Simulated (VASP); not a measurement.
## TaAlO3: single point with PBE

TaAlO3:

```
Ta Al O
1.0
     4.79774    0.00000    0.00000
     2.37588    4.35699    0.00000
     2.16065    1.25642    4.96292
Ta Al O
2 2 6
Direct
  0.32459 0.87451 0.46814
  0.67541 0.12549 0.53186
  0.14947 0.65748 0.04239
  0.85053 0.34252 0.95761
  0.76984 0.95805 0.20087
  0.06028 0.29164 0.22150
  0.44157 0.55758 0.23684
  0.23017 0.04195 0.79913
  0.93972 0.70836 0.77850
  0.55842 0.44242 0.76316
```

The cell was built by a generator and needn't be a form met in nature.

```yaml
Program: VASP 6.6.1
Task: single point
Functional: PBE
Potentials_or_basis: VASP PAW PBE potentials, release 64 (Ta_pv, Al, O)
Cutoff: 520 eV
k_mesh: 6 × 5 × 5
Occupations: gaussian, width 0.15 eV
Spin: no spin polarisation
```

```
Pressure               : 0.0 GPa
Largest force          : 0.030 eV/Å
Band gap on the k mesh : none (metal or under the smearing width)
```

Forces in eV/Å, atoms in the order of the input:
```
Ta  -0.007 -0.029  0.000
Ta   0.007  0.029  0.000
Al   0.002 -0.012 -0.003
Al  -0.002  0.012  0.003
O   -0.008 -0.006  0.007
O    0.004 -0.008  0.004
O   -0.012 -0.007 -0.014
O    0.008  0.006 -0.007
O   -0.004  0.008 -0.004
O    0.012  0.007  0.014
```

Stress tensor (GPa, compression positive):
```
 0.14  0.03  0.00
 0.03 -0.13  0.06
 0.00  0.06 -0.04
```

Levels at points of the mesh, in eV from the Fermi level:
```csv
k point,band 29,band 30,band 31,band 32,band 33,band 34,band 35,band 36
"(0.00, 0.00, 0.00)",-4.19,-3.94,-0.88,0.29,0.56,1.30,1.39,1.94
"(0.50, 0.00, 0.00)",-4.54,-4.22,-1.54,-0.80,0.36,1.65,3.12,3.22
```

Run time: 3 min on 1 thread of Intel(R) Xeon(R) Platinum 8488C (Sapphire Rapids), on a shared host, peak memory 0.31 GiB.

Spin-orbit coupling is left out, which matters for the levels of Ta.
